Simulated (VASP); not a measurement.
A convergence study with VASP on ScF3 (space group R32): one setting is varied, all else stays as given below, so the limit is that of these other settings. ε∞ is the independent-particle value.

```
CELL_PARAMETERS angstrom
      2.85684     1.64940     2.33115
     -2.85684     1.64940     2.33115
      0.00000    -3.29880     2.33115
ATOMIC_POSITIONS crystal
  Sc 0.00000 0.00000 0.00000
  F  0.50000 0.00193 0.99807
  F  0.99807 0.50000 0.00193
  F  0.00193 0.99807 0.50000
```

Computed with PBEsol GGA, VASP's PBE PAW potentials (set 64) (plane waves; VASP). The tightest run used: 700 eV cut-off, 4×4×4 Γ-centred mesh, Gaussian smearing of 0.050 eV, potentials Sc_sv F.

Q: The settings run are NBANDS = 17; NBANDS = 18; NBANDS = 20; NBANDS = 24; NBANDS = 32; NBANDS = 48; NBANDS = 80; NBANDS = 144. From which on does the mean ε∞ stay within 0.3  of the tightest run?

A: From NBANDS = 32 on: it is off by 0.15 there and by no more than 0.3 in any finer run, while NBANDS = 24 is off by 0.32.
| setting | mean ε∞ | bands | difference judged () |
|---|---|---|---|
| NBANDS = 17 | 1.19 | 17 | 1.13 |
| NBANDS = 18 | 1.32 | 18 | 0.99 |
| NBANDS = 20 | 1.70 | 20 | 0.62 |
| NBANDS = 24 | 2.00 | 24 | 0.32 |
| NBANDS = 32 | 2.17 | 32 | 0.15 |
| NBANDS = 48 | 2.26 | 48 | 0.06 |
| NBANDS = 80 | 2.31 | 80 | 0.01 |
| NBANDS = 144 | 2.32 | 144 | 0.00 |

The structure comes from a computed database's ScF3 entry (R32); how it stands against other phases isn't given here. The cell was not relaxed at this level.
